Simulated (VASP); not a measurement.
All values below come from PBEsol GGA with spin-orbit coupling, VASP's PBE PAW potentials (set 64) (plane waves; VASP).

VASP ran on this input.

### POSCAR
```
HgSe
1
    0.0000000000     3.0716953938     3.0716953938
    3.0716953938     0.0000000000     3.0716953938
    3.0716953938     3.0716953938     0.0000000000
Hg Se
1 1
Direct
  0.0000000000   0.0000000000   0.0000000000
  0.2500000000   0.2500000000   0.2500000000
```

INCAR:
```
# general
SYSTEM      =  HgSe
PREC        =  Accurate
ENCUT       =  400
LREAL       =  .FALSE.
LASPH       =  .TRUE.

# electronic loop
EDIFF       =  1E-6
NELM        =  100
ALGO        =  Normal
LMAXMIX     =  6

# smearing
ISMEAR      =  0
SIGMA       =  0.05

# functional
GGA         =  PS
GGA_COMPAT  =  .FALSE.

# spin
MAGMOM      =  0 0 0 0 0 0
LSORBIT     =  .TRUE.

# output
LWAVE       =  .FALSE.
LCHARG      =  .FALSE.
```

KPOINTS_OPT:
```
k-points along high-symmetry lines
8
Line-mode
Reciprocal
  0.000000   0.000000   0.000000 ! GAMMA
 -0.500000  -0.500000   0.000000 ! X

 -0.500000  -0.500000   0.000000 ! X
 -0.375000  -0.375000   0.250000 ! U

 -0.375000  -0.000000   0.375000 ! K
  0.000000   0.000000   0.000000 ! GAMMA

  0.000000   0.000000   0.000000 ! GAMMA
  0.000000   0.000000   0.500000 ! L

  0.000000   0.000000   0.500000 ! L
 -0.500000  -0.250000   0.250000 ! W

 -0.500000  -0.250000   0.250000 ! W
 -0.500000  -0.500000   0.000000 ! X
```

### KPOINTS
```
kpoints
0
gamma
  9 9 9
```

POTCAR, in this order: Hg Se (PBE.64 set). Program: vasp_ncl.

The run wrote:

### OSZICAR
```
       N       E                     dE             d eps       ncg     rms          rms(c)
DAV:   1     0.106952383925E+03    0.10695E+03   -0.72344E+03  2860   0.100E+03
DAV:   2     0.682229517718E-01   -0.10688E+03   -0.10291E+03  3152   0.272E+02
DAV:   3    -0.537661362999E+01   -0.54448E+01   -0.53998E+01  3312   0.608E+01
DAV:   4    -0.542226514068E+01   -0.45652E-01   -0.45586E-01  3110   0.534E+00
DAV:   5    -0.542252533457E+01   -0.26019E-03   -0.26018E-03  3222   0.401E-01    0.965E+00
DAV:   6    -0.512496318726E+01    0.29756E+00   -0.57311E-01  3576   0.127E+01    0.700E+00
DAV:   7    -0.511900681196E+01    0.59564E-02   -0.19981E-01  2986   0.351E+00    0.353E+00
DAV:   8    -0.511568039302E+01    0.33264E-02   -0.15221E-02  3074   0.170E+00    0.130E+00
DAV:   9    -0.511551421429E+01    0.16618E-03   -0.15024E-03  3022   0.294E-01    0.138E-01
DAV:  10    -0.511542100775E+01    0.93207E-04   -0.87605E-04  3228   0.475E-01    0.471E-02
DAV:  11    -0.511542101989E+01   -0.12145E-07   -0.74703E-05  2954   0.111E-01    0.265E-02
DAV:  12    -0.511542368688E+01   -0.26670E-05   -0.21560E-05  3124   0.570E-02    0.149E-02
DAV:  13    -0.511542413574E+01   -0.44886E-06   -0.49117E-06  2928   0.184E-02
   1 F= -.51154241E+01 E0= -.51153798E+01  d E =-.887528E-04  mag=     0.0000    -0.0000    -0.0000
       N       E                     dE             ncg
```

OUTCAR:
```
------------------------ aborting loop because EDIFF is reached ----------------------------------------
  FORCE on cell =-STRESS in cart. coord.  units (eV):
  Direction    XX          YY          ZZ          XY          YZ          ZX
  --------------------------------------------------------------------------------------
  Total       -0.1370882     -0.1370882     -0.1370882      0.0000000      0.0000000      0.0000000
  in kB       -3.7891889     -3.7891889     -3.7891889      0.0000000      0.0000000      0.0000000
  external PRESSURE =      -3.7891889 kB  Pullay stress =       0.0000000 kB
  volume of cell :       57.96
      direct lattice vectors                 reciprocal lattice vectors
     0.000000000  3.071695394  3.071695394    -0.162776557  0.162776557  0.162776557
     3.071695394  0.000000000  3.071695394     0.162776557 -0.162776557  0.162776557
     3.071695394  3.071695394  0.000000000     0.162776557  0.162776557 -0.162776557
  FREE ENERGIE OF THE ION-ELECTRON SYSTEM (eV)
  ---------------------------------------------------
  free  energy   TOTEN  =        -5.1154241357 eV

  energy  without entropy=       -5.1153353830  energy(sigma->0) =       -5.11537976

 Ion:    1  E_soc:     -0.5726687

 Ion:    2  E_soc:     -0.0471223
```
(Selected blocks of OUTCAR.)

The compound is HgSe in the zinc blende structure. It was relaxed first.
